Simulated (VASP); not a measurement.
These are PBE GGA, VASP's PBE PAW potentials (set 64) (plane waves; VASP) values and carry that method's errors.

VASP ran on this input.

**POSCAR**
```
Cd
1
    1.5033520000    -2.5388020000     0.0000000000
    1.5033520000     2.5388020000     0.0000000000
    0.0000000000     0.0000000000     5.7032150000
Cd
2
Direct
  0.3333330000   0.6666670000   0.2500000000
  0.6857740000   0.3524400000   0.7500000000
```

KPOINTS:
```
Automatic mesh
0
Gamma
13 13 6
0 0 0
```

**INCAR**
```
# general
SYSTEM  = Cd
PREC    = Accurate
ENCUT   = 400   # plane-wave cut-off (eV)
LREAL   = .FALSE.
LASPH   = .TRUE.   # aspherical one-centre terms

# electronic loop
EDIFF   = 1E-6
NELM    = 100
ALGO    = Normal
LMAXMIX = 4   # l cut-off of mixed one-centre charges

# smearing
ISMEAR  = 1
SIGMA   = 0.1   # width (eV)

# functional
GGA     = PE

# ions
ISIF    = 2   # forces and stress, cell fixed

# output
LWAVE   = .FALSE.
LCHARG  = .FALSE.
```

POTCAR, in this order: Cd (PBE.64 set). Program: vasp_std.

Output of the run:

### OUTCAR
```
 ion  position               nearest neighbor table
   1  0.333  0.667  0.250-   2 3.31   2 3.31   2 3.32   2 3.32   2 3.36   2 3.36
   2  0.686  0.352  0.750-   1 3.31   1 3.31   1 3.32   1 3.32   1 3.36   1 3.36
  LATTYP: Found a base centered orthorhombic cell.
 ALAT       =     3.0067040000
 B/A-ratio  =     1.6887608491
 C/A-ratio  =     1.8968328775
 Subroutine PRICEL returns:
 Original cell was already a primitive cell.
 Subroutine GETGRP returns: Found  4 space group operations
The static configuration has the point symmetry C_1 .
 The point group associated with its full space group is C_2h.
The dynamic configuration has the point symmetry C_1 .
 Subroutine INISYM returns: Found  4 space group operations
 Subroutine IBZKPT returns following result:
 Found    340 irreducible k-points:

 Following reciprocal coordinates:
            Coordinates               Weight
  0.000000  0.000000  0.000000      1.000000
  0.076923  0.000000  0.000000      2.000000
  0.000000  0.076923  0.000000      2.000000
  0.153846  0.000000  0.000000      2.000000
  0.000000  0.153846  0.000000      2.000000
  0.230769  0.000000  0.000000      2.000000
  0.000000  0.230769  0.000000      2.000000
  0.307692  0.000000  0.000000      2.000000
  0.000000  0.307692  0.000000      2.000000
  0.384615  0.000000  0.000000      2.000000
  0.000000  0.384615  0.000000      2.000000
  0.461538  0.000000  0.000000      2.000000
  0.000000  0.461538  0.000000      2.000000
  0.076923  0.076923  0.000000      2.000000
  0.153846  0.076923  0.000000      2.000000
  0.076923  0.153846  0.000000      2.000000
  0.230769  0.076923  0.000000      2.000000
  0.076923  0.230769  0.000000      2.000000
  0.307692  0.076923  0.000000      2.000000
  0.076923  0.307692  0.000000      2.000000
  0.384615  0.076923  0.000000      2.000000
  0.076923  0.384615  0.000000      2.000000
  0.461538  0.076923  0.000000      2.000000
  0.076923  0.461538  0.000000      2.000000
 -0.461538  0.076923  0.000000      2.000000
  0.076923 -0.461538  0.000000      2.000000
 -0.384615  0.076923  0.000000      2.000000
  0.076923 -0.384615  0.000000      2.000000
 -0.307692  0.076923  0.000000      2.000000
  0.076923 -0.307692  0.000000      2.000000
 -0.230769  0.076923  0.000000      2.000000
  0.076923 -0.230769  0.000000      2.000000
 -0.153846  0.076923  0.000000      2.000000
  0.076923 -0.153846  0.000000      2.000000
 -0.076923  0.076923  0.000000      2.000000
  0.153846  0.153846  0.000000      2.000000
  0.230769  0.153846  0.000000      2.000000
  0.153846  0.230769  0.000000      2.000000
  0.307692  0.153846  0.000000      2.000000
  0.153846  0.307692  0.000000      2.000000
   k-points           NKPTS =    340   k-points in BZ     NKDIM =    340   number of bands    NBANDS=     16
   number of dos      NEDOS =    301   number of ions     NIONS =      2
   total plane-waves  NPLWV =  16000
   dimension x,y,z NGX =    20 NGY =   20 NGZ =   40
   dimension x,y,z NGXF=    40 NGYF=   40 NGZF=   80
   ions per type =               2
   PREC   = accura    normal or accurate (medium, high low for compatibility)
   ISTART =      0    job   : 0-new  1-cont  2-samecut
   ICHARG =      2    charge: 1-file 2-atom 10-const
   ISPIN  =      1    spin polarized calculation?
   LNONCOLLINEAR =      F non collinear calculations
   LSORBIT =      F    spin-orbit coupling
   INIWAV =      1    electr: 0-lowe 1-rand  2-diag
   ENCUT  =  400.0 eV  29.40 Ry    5.42 a.u.   4.81  4.81  9.30*2*pi/ulx,y,z
   NELM   =    100;   NELMIN=  2; NELMDL= -5     # of ELM steps
   EDIFF  = 0.1E-05   stopping-criterion for ELM
...
```

OSZICAR:
```
       N       E                     dE             d eps       ncg     rms          rms(c)
DAV:   1     0.141686585228E+03    0.14169E+03   -0.11716E+04 10944   0.123E+03
DAV:   2     0.123614793917E+01   -0.14045E+03   -0.13794E+03 11360   0.342E+02
DAV:   3    -0.157039459254E+01   -0.28065E+01   -0.28038E+01 13488   0.579E+01
DAV:   4    -0.157335734588E+01   -0.29628E-02   -0.29627E-02 12504   0.162E+00
DAV:   5    -0.157336589761E+01   -0.85517E-05   -0.85516E-05 13424   0.813E-02    0.458E+00
DAV:   6    -0.147578654108E+01    0.97579E-01   -0.28481E-01 11376   0.692E+00    0.362E+00
DAV:   7    -0.147046774888E+01    0.53188E-02   -0.32936E-02 12304   0.189E+00    0.164E+00
DAV:   8    -0.147057555302E+01   -0.10780E-03   -0.36091E-03 11824   0.869E-01    0.933E-02
DAV:   9    -0.147061509074E+01   -0.39538E-04   -0.24082E-05 14032   0.584E-02    0.371E-02
DAV:  10    -0.147065579926E+01   -0.40709E-04   -0.35582E-05 11928   0.663E-02    0.399E-03
DAV:  11    -0.147065575388E+01    0.45379E-07   -0.35861E-08  8600   0.199E-03
   1 F= -.14706558E+01 E0= -.14704846E+01  d E =-.513482E-03
```

OUTCAR:
```
------------------------ aborting loop because EDIFF is reached ----------------------------------------
  FORCE on cell =-STRESS in cart. coord.  units (eV):
  Direction    XX          YY          ZZ          XY          YZ          ZX
  --------------------------------------------------------------------------------------
  Total        0.3924017      1.1770207      0.1467988      0.0104815      0.0000000      0.0000000
  in kB       14.4411658     43.3167058      5.4024873      0.3857406      0.0000000      0.0000000
  external PRESSURE =      21.0534530 kB  Pullay stress =       0.0000000 kB
  volume of cell :       43.54
      direct lattice vectors                 reciprocal lattice vectors
     1.503352000 -2.538802000  0.000000000     0.332590105 -0.196943283  0.000000000
     1.503352000  2.538802000  0.000000000     0.332590105  0.196943283  0.000000000
     0.000000000  0.000000000  5.703215000     0.000000000  0.000000000  0.175339699
 POSITION                                       TOTAL-FORCE (eV/Angst)
 -----------------------------------------------------------------------------------
      1.50335      0.84627      1.42580         0.015266     -0.004708      0.000000
      1.56080     -0.84627      4.27741        -0.015266      0.004708     -0.000000
 -----------------------------------------------------------------------------------
    total drift:                               -0.000044      0.000042     -0.000000
  FREE ENERGIE OF THE ION-ELECTRON SYSTEM (eV)
  ---------------------------------------------------
  free  energy   TOTEN  =        -1.4706557539 eV

  energy  without entropy=       -1.4701422716  energy(sigma->0) =       -1.47048459
```
(Selected blocks of OUTCAR.)

**OUTCAR**
```
 val. band max:        2.8624993244   @ k =  -0.4615   0.0769   0.0000

 cond. band min:       2.8869822281   @ k =   0.0769  -0.4615   0.0000


 Fermi energy:         2.8652732483

 k-point     1 :       0.0000    0.0000    0.0000
  band No.  band energies     occupation
      1      -6.9741      2.00000
      2      -6.7400      2.00000
      3      -6.4136      2.00000
      4      -6.3657      2.00000
      5      -6.2684      2.00000
      6      -6.2251      2.00000
      7      -5.8811      2.00000
      8      -5.8104      2.00000
      9      -5.7708      2.00000
     10      -5.5862      2.00000
     11      -5.5484      2.00000
     12      -0.3131      2.00000
     13      -0.1444      2.00000
     14      12.9554      0.00000
     15      17.2588      0.00000
     16      17.3340      0.00000

 k-point     2 :       0.0769    0.0000    0.0000
  band No.  band energies     occupation
      1      -6.9134      2.00000
      2      -6.6864      2.00000
      3      -6.4197      2.00000
      4      -6.3643      2.00000
      5      -6.2294      2.00000
      6      -6.1909      2.00000
      7      -5.8548      2.00000
      8      -5.7904      2.00000
      9      -5.7556      2.00000
     10      -5.6430      2.00000
     11      -5.5689      2.00000
     12      -0.2269      2.00000
     13       0.0850      2.00000
     14      13.1474      0.00000
     15      15.3508      0.00000
     16      16.8758      0.00000

 k-point     3 :       0.0000    0.0769    0.0000
  band No.  band energies     occupation
      1      -6.9152      2.00000
      2      -6.6831      2.00000
      3      -6.4153      2.00000
      4      -6.3728      2.00000
      5      -6.2316      2.00000
      6      -6.1880      2.00000
      7      -5.8413      2.00000
      8      -5.8047      2.00000
      9      -5.7539      2.00000
     10      -5.6605      2.00000
     11      -5.5496      2.00000
     12      -0.2267      2.00000
     13       0.0831      2.00000
...
```

The compound is Cd in the hcp structure. The cell was not relaxed at this level, atoms are displaced from their ideal sites.
